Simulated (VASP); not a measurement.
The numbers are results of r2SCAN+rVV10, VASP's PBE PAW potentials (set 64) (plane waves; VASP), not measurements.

A VASP calculation is set up with these files.

**INCAR**
```
SYSTEM = ZnF2
PREC = Accurate; ENCUT = 520; LREAL = F
LASPH = T
EDIFF = 1E-7; NELM = 100; ALGO = Normal
LMAXMIX = 4; LMIXTAU = T
ISMEAR = 0; SIGMA = 0.05
METAGGA = R2SCAN; LUSE_VDW = T; BPARAM = 11.95
CPARAM = 0.0093
IBRION = 2; NSW = 30; ISIF = 4
EDIFFG = -0.01
LWAVE = F; LCHARG = F
```

File POSCAR:
```
ZnF2
1
    4.5947450649     0.0000000000     0.0000000000
    0.0000000000     4.5947450649     0.0000000000
    0.0000000000     0.0000000000     3.0644808415
Zn F
2 4
Direct
  1.0000000000   0.0000000000   0.0000000000
  0.5000000000   0.5000000000   0.5000000000
  0.3030286370   0.3030286370   0.0000000000
  0.8030286370   0.1969713630   0.5000000000
  0.1969713630   0.8030286370   0.5000000000
  0.6969713630   0.6969713630   1.0000000000
```

KPOINTS:
```
Automatic
0
G
5 5 7
```

POTCAR, in this order: Zn F (PBE.64 set). Program: vasp_std.

What VASP printed:

File OSZICAR:
```
...
DAV:   3    -0.568444671556E+02   -0.64540E+02   -0.64222E+02  1719   0.199E+02
DAV:   4    -0.581147457912E+02   -0.12703E+01   -0.12694E+01  1719   0.301E+01
DAV:   5    -0.581250688893E+02   -0.10323E-01   -0.10323E-01  1719   0.266E+00    0.163E+01
DAV:   6    -0.466729283143E+02    0.11452E+02   -0.35082E+00  1968   0.426E+01    0.116E+01
DAV:   7    -0.436229487291E+02    0.30500E+01   -0.40937E+00  1988   0.217E+01    0.478E+00
DAV:   8    -0.509736284300E+02   -0.73507E+01   -0.24383E+00  2117   0.378E+01    0.141E+00
DAV:   9    -0.425900541510E+02    0.83836E+01   -0.15494E+00  1860   0.276E+01    0.138E+00
DAV:  10    -0.437448104687E+02   -0.11548E+01   -0.69442E-01  1509   0.681E+00    0.655E-01
DAV:  11    -0.437412258604E+02    0.35846E-02   -0.68491E-03  2048   0.124E+00    0.572E-01
DAV:  12    -0.437330984698E+02    0.81274E-02   -0.15972E-02  2331   0.288E+00    0.188E-01
DAV:  13    -0.438312089565E+02   -0.98110E-01   -0.18112E-02  1820   0.290E+00    0.106E-01
DAV:  14    -0.438386318111E+02   -0.74229E-02   -0.90528E-03  1663   0.974E-01    0.728E-02
DAV:  15    -0.438381837076E+02    0.44810E-03   -0.38612E-04  1670   0.220E-01    0.827E-02
DAV:  16    -0.438382132684E+02   -0.29561E-04   -0.12278E-06  1767   0.979E-03    0.828E-02
DAV:  17    -0.438379422276E+02    0.27104E-03   -0.34901E-05  1651   0.981E-02    0.922E-02
DAV:  18    -0.438379882747E+02   -0.46047E-04   -0.20265E-06  1810   0.209E-02    0.907E-02
DAV:  19    -0.438407337722E+02   -0.27455E-02   -0.13182E-03  1718   0.793E-01    0.931E-02
DAV:  20    -0.438413829013E+02   -0.64913E-03   -0.41607E-04  1614   0.258E-01    0.128E-01
DAV:  21    -0.438413663521E+02    0.16549E-04   -0.21059E-05  1864   0.456E-02    0.128E-01
DAV:  22    -0.438414007711E+02   -0.34419E-04   -0.35868E-05  1859   0.886E-02    0.146E-01
DAV:  23    -0.438414119051E+02   -0.11134E-04   -0.37476E-04  1695   0.322E-01    0.898E-02
DAV:  24    -0.438414926348E+02   -0.80730E-04   -0.19578E-04  1951   0.239E-01    0.566E-02
DAV:  25    -0.438414854471E+02    0.71878E-05   -0.25833E-05  2363   0.207E-01    0.200E-02
DAV:  26    -0.438414824223E+02    0.30248E-05   -0.31462E-05  2253   0.862E-02    0.751E-03
DAV:  27    -0.438414800484E+02    0.23738E-05   -0.41949E-06  1545   0.294E-02    0.956E-03
DAV:  28    -0.438414791567E+02    0.89170E-06   -0.99502E-07  1820   0.395E-02    0.647E-03
DAV:  29    -0.438414809332E+02   -0.17764E-05   -0.65047E-07  1481   0.197E-02    0.665E-03
DAV:  30    -0.438414797779E+02    0.11553E-05   -0.16997E-07   994   0.357E-03    0.671E-03
DAV:  31    -0.438414779810E+02    0.17968E-05   -0.71533E-08   814   0.991E-03    0.542E-03
DAV:  32    -0.438414742155E+02    0.37656E-05   -0.20705E-07  1142   0.158E-02    0.365E-03
DAV:  33    -0.438414735785E+02    0.63699E-06   -0.66164E-08   800   0.363E-03    0.303E-03
DAV:  34    -0.438414735253E+02    0.53148E-07   -0.29815E-08   793   0.202E-03
   1 F= -.43841474E+02 E0= -.43841474E+02  d E =-.438415E+02
       N       E                     dE             d eps       ncg     rms          rms(c)
DAV:   1    -0.438475645992E+02   -0.60910E-02   -0.14507E+00  1488   0.939E+00    0.724E-01
DAV:   2    -0.438467448134E+02    0.81979E-03   -0.61272E-02  1754   0.220E+00    0.419E-01
DAV:   3    -0.438442573029E+02    0.24875E-02   -0.33838E-03  1875   0.720E-01    0.127E-01
DAV:   4    -0.438443466517E+02   -0.89349E-04   -0.15903E-03  1528   0.438E-01    0.238E-02
DAV:   5    -0.438446487498E+02   -0.30210E-03   -0.11194E-03  1502   0.364E-01    0.197E-02
DAV:   6    -0.438452223359E+02   -0.57359E-03   -0.26107E-04  1488   0.181E-01    0.846E-03
DAV:   7    -0.438452456597E+02   -0.23324E-04   -0.28415E-05  1628   0.458E-02    0.282E-03
DAV:   8    -0.438452491556E+02   -0.34959E-05   -0.37254E-06  1600   0.214E-02    0.120E-03
DAV:   9    -0.438452501494E+02   -0.99382E-06   -0.12856E-06  1558   0.124E-02    0.472E-04
DAV:  10    -0.438452513768E+02   -0.12274E-05   -0.30305E-07  1412   0.593E-03    0.140E-04
DAV:  11    -0.438452514412E+02   -0.64441E-07   -0.16067E-08  1024   0.147E-03
   2 F= -.43845251E+02 E0= -.43845251E+02  d E =-.377792E-02
       N       E                     dE             d eps       ncg     rms          rms(c)
DAV:   1    -0.438471823190E+02   -0.19309E-02   -0.10476E+00  1488   0.797E+00    0.615E-01
DAV:   2    -0.438466028210E+02    0.57950E-03   -0.44177E-02  1747   0.187E+00    0.356E-01
DAV:   3    -0.438448215174E+02    0.17813E-02   -0.24674E-03  1851   0.614E-01    0.108E-01
DAV:   4    -0.438448900729E+02   -0.68556E-04   -0.11329E-03  1528   0.372E-01    0.201E-02
DAV:   5    -0.438450910653E+02   -0.20099E-03   -0.80509E-04  1502   0.307E-01    0.167E-02
DAV:   6    -0.438455042706E+02   -0.41321E-03   -0.19247E-04  1502   0.155E-01    0.712E-03
DAV:   7    -0.438455230809E+02   -0.18810E-04   -0.21882E-05  1642   0.407E-02    0.225E-03
DAV:   8    -0.438455256467E+02   -0.25658E-05   -0.15454E-06  1628   0.137E-02    0.101E-03
DAV:   9    -0.438455250312E+02    0.61554E-06   -0.69664E-07  1544   0.953E-03    0.346E-04
DAV:  10    -0.438455265941E+02   -0.15629E-05   -0.39488E-07  1500   0.707E-03    0.108E-04
DAV:  11    -0.438455266123E+02   -0.18276E-07   -0.97716E-09   898   0.104E-03
   3 F= -.43845527E+02 E0= -.43845527E+02  d E =-.405309E-02
       N       E                     dE             d eps       ncg     rms          rms(c)
DAV:   1    -0.438459037316E+02   -0.37714E-03   -0.13587E-01  1488   0.287E+00    0.221E-01
DAV:   2    -0.438458412764E+02    0.62455E-04   -0.57095E-03  1747   0.681E-01    0.128E-01
DAV:   3    -0.438456420569E+02    0.19922E-03   -0.32385E-04  1789   0.231E-01    0.393E-02
DAV:   4    -0.438456604249E+02   -0.18368E-04   -0.14424E-04  1536   0.134E-01    0.726E-03
DAV:   5    -0.438456862089E+02   -0.25784E-04   -0.10144E-04  1502   0.108E-01    0.598E-03
DAV:   6    -0.438457335066E+02   -0.47298E-04   -0.25665E-05  1488   0.561E-02    0.271E-03
DAV:   7    -0.438457353951E+02   -0.18885E-05   -0.42556E-06  1614   0.199E-02    0.962E-04
DAV:   8    -0.438457363905E+02   -0.99547E-06   -0.49853E-07  1649   0.713E-03    0.442E-04
DAV:   9    -0.438457363086E+02    0.81916E-07   -0.36151E-08  1024   0.233E-03
   4 F= -.43845736E+02 E0= -.43845736E+02  d E =-.426278E-02
       N       E                     dE             d eps       ncg     rms          rms(c)
DAV:   1    -0.438461085773E+02   -0.37219E-03   -0.48803E-02  1488   0.174E+00    0.143E-01
DAV:   2    -0.438459862564E+02    0.12232E-03   -0.13708E-03  1734   0.367E-01    0.866E-02
DAV:   3    -0.438458590303E+02    0.12723E-03   -0.12949E-04  2002   0.143E-01    0.162E-02
DAV:   4    -0.438458755076E+02   -0.16477E-04   -0.53746E-05  1495   0.810E-02    0.464E-03
DAV:   5    -0.438458886610E+02   -0.13153E-04   -0.24649E-05  1488   0.525E-02    0.292E-03
DAV:   6    -0.438459003500E+02   -0.11689E-04   -0.51560E-06  1502   0.231E-02    0.110E-03
DAV:   7    -0.438459010948E+02   -0.74480E-06   -0.80008E-07  1586   0.804E-03    0.251E-04
DAV:   8    -0.438459011891E+02   -0.94348E-07   -0.58306E-08  1080   0.242E-03
   5 F= -.43845901E+02 E0= -.43845901E+02  d E =-.164880E-03
       N       E                     dE             d eps       ncg     rms          rms(c)
DAV:   1    -0.438468897667E+02   -0.98867E-03   -0.21091E-01  1488   0.362E+00    0.297E-01
DAV:   2    -0.438463551868E+02    0.53458E-03   -0.59248E-03  1734   0.761E-01    0.180E-01
DAV:   3    -0.438458261596E+02    0.52903E-03   -0.56480E-04  1995   0.298E-01    0.335E-02
DAV:   4    -0.438459032220E+02   -0.77062E-04   -0.24518E-04  1495   0.172E-01    0.973E-03
DAV:   5    -0.438459692438E+02   -0.66022E-04   -0.11195E-04  1488   0.112E-01    0.611E-03
DAV:   6    -0.438460190252E+02   -0.49781E-04   -0.21787E-05  1502   0.470E-02    0.226E-03
DAV:   7    -0.438460224878E+02   -0.34626E-05   -0.31876E-06  1593   0.161E-02    0.509E-04
DAV:   8    -0.438460225781E+02   -0.90392E-07   -0.18852E-07  1073   0.466E-03
   6 F= -.43846023E+02 E0= -.43846023E+02  d E =-.286270E-03
```

### OUTCAR
```
------------------------ aborting loop because EDIFF is reached ----------------------------------------
  FORCE on cell =-STRESS in cart. coord.  units (eV):
  Direction    XX          YY          ZZ          XY          YZ          ZX
  --------------------------------------------------------------------------------------
  Total        3.5348027      3.5348027      3.5357429      0.0000000      0.0000000      0.0000000
  in kB       87.5378763     87.5378763     87.5611609      0.0000000      0.0000000      0.0000000
  external PRESSURE =      87.5456378 kB  Pullay stress =       0.0000000 kB
  volume of cell :       64.70
      direct lattice vectors                 reciprocal lattice vectors
     4.573697704 -0.000000000  0.000000000     0.218641472 -0.000000000  0.000000000
     0.000000000  4.573697704  0.000000000     0.000000000  0.218641472  0.000000000
     0.000000000  0.000000000  3.092750153     0.000000000  0.000000000  0.323336820
 POSITION                                       TOTAL-FORCE (eV/Angst)
 -----------------------------------------------------------------------------------
      0.00000      0.00000      0.00000         0.000000      0.000000      0.000000
      2.28685      2.28685      1.54638         0.000000      0.000000      0.000000
      1.38223      1.38223      0.00000        -0.000177     -0.000177     -0.000000
      3.66908      0.90462      1.54638        -0.000177      0.000177      0.000000
      0.90462      3.66908      1.54638         0.000177     -0.000177      0.000000
      3.19147      3.19147      0.00000         0.000177      0.000177      0.000000
 -----------------------------------------------------------------------------------
    total drift:                                0.000000      0.000000     -0.000000
  FREE ENERGIE OF THE ION-ELECTRON SYSTEM (eV)
  ---------------------------------------------------
  free  energy   TOTEN  =       -43.8460225781 eV

  energy  without entropy=      -43.8460225781  energy(sigma->0) =      -43.84602258

 reached required accuracy - stopping structural energy minimisation
```
(Selected blocks of OUTCAR.)

**CONTCAR**
```
ZnF2
   1.00000000000000
     4.5736977038677855   -0.0000000000000000    0.0000000000000000
     0.0000000000000000    4.5736977038677855    0.0000000000000000
     0.0000000000000000    0.0000000000000000    3.0927501526616603
  Zn              F
     2     4
Direct
     0.0000000000000000    0.0000000000000000    0.0000000000000000
     0.5000000000000000    0.5000000000000000    0.5000000000000000
     0.3022130916178804    0.3022130916178804    0.0000000000000000
     0.8022130916178803    0.1977869083821195    0.5000000000000000
     0.1977869083821195    0.8022130916178803    0.5000000000000000
     0.6977869083821197    0.6977869083821197    0.0000000000000000
```

The compound is ZnF2 in the rutile structure. This cell is one point of a volume scan, at 0.94 of the reference volume. Symmetry was kept, so distortions that lower it aren't found.
